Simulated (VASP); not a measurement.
These are PBEsol GGA, VASP's PBE PAW potentials (set 64) (plane waves; VASP) values and carry that method's errors.

Input for VASP

### INCAR
```
! general
SYSTEM    =  ZrSe2
PREC      =  Accurate
ENCUT     =  400
LREAL     =  .FALSE.
LASPH     =  .TRUE.

! electronic loop
EDIFF     =  1E-8
NELM      =  100
ALGO      =  Normal
LMAXMIX   =  4

! smearing
ISMEAR    =  0
SIGMA     =  0.01

! functional
GGA       =  PS

! output
LWAVE     =  .FALSE.
LCHARG    =  .FALSE.

! other
LEPSILON  =  .TRUE.
```

File KPOINTS:
```
Regular mesh
0
G
7 7 4
0 0 0
```

POSCAR:
```
ZrSe2
6.1464840
  0.3041643453  -0.5268281361   0.0000000000
  0.3041643453   0.5268281361   0.0000000000
  0.0000000000   0.0000000000   1.0000000716
Zr Se
1 2
Cartesian
  0.0000000000   0.0000000000   0.0000000000
  0.3041643453   0.1756097299   0.2577674369
  0.3041643453  -0.1756097299   0.7422326346
```

POTCAR, in this order: Zr_sv Se (PBE.64 set). Program: vasp_std.

Output of the run:

File OUTCAR:
```


 HEAD OF MICROSCOPIC STATIC DIELECTRIC TENSOR (INDEPENDENT PARTICLE, excluding Hartree and local field effects)
 ------------------------------------------------------
          25.491427    -0.000000     0.000000
           0.000000    25.491430     0.000000
          -0.000000    -0.000000    12.917264
 ------------------------------------------------------

 MACROSCOPIC STATIC DIELECTRIC TENSOR (including local field effects in DFT)
 ------------------------------------------------------
          24.358108     0.000000     0.000000
           0.000000    24.358111     0.000000
           0.000000    -0.000000     9.301964
 ------------------------------------------------------

 PIEZOELECTRIC TENSOR (including local field effects)  for field in x, y, z        (e  Angst)
          XX          YY          ZZ          XY          YZ          ZX
  --------------------------------------------------------------------------------
  x     0.00000     0.00000     0.00000     0.00000     0.00000     0.00000
  y     0.00000     0.00000     0.00000     0.00000     0.00000     0.00000
  z     0.00000     0.00000     0.00000     0.00000     0.00000     0.00000

 PIEZOELECTRIC TENSOR (including local field effects)  for field in x, y, z        (C/m^2)
          XX          YY          ZZ          XY          YZ          ZX
  --------------------------------------------------------------------------------
  x     0.00000     0.00000     0.00000     0.00000     0.00000     0.00000
  y     0.00000     0.00000     0.00000     0.00000     0.00000     0.00000
  z     0.00000     0.00000     0.00000     0.00000     0.00000     0.00000

 BORN EFFECTIVE CHARGES (including local field effects) (in |e|, cummulative output)
 ---------------------------------------------------------------------------------
 ion    1
    1     9.45985     0.00000     0.00000
    2     0.00000     9.45985    -0.00000
    3    -0.00000     0.00000     2.30605
 ion    2
    1    -4.72993     0.00000     0.00000
    2     0.00000    -4.72993    -0.00000
    3    -0.00000     0.00000    -1.15303
 ion    3
    1    -4.72993     0.00000     0.00000
    2     0.00000    -4.72993    -0.00000
    3    -0.00000     0.00000    -1.15303
```
(Selected blocks of OUTCAR.)

The dielectric response may not be converged in the k-mesh; for small gaps it tends to come out too large. Tensors are in the Cartesian frame of the cell as typed. Without a dispersion term in the relaxation, distances and binding between the weakly bound layers, chains or molecules are unreliable, and so is what depends on them.

The compound is ZrSe2 in the 1T layered structure. It was relaxed first.
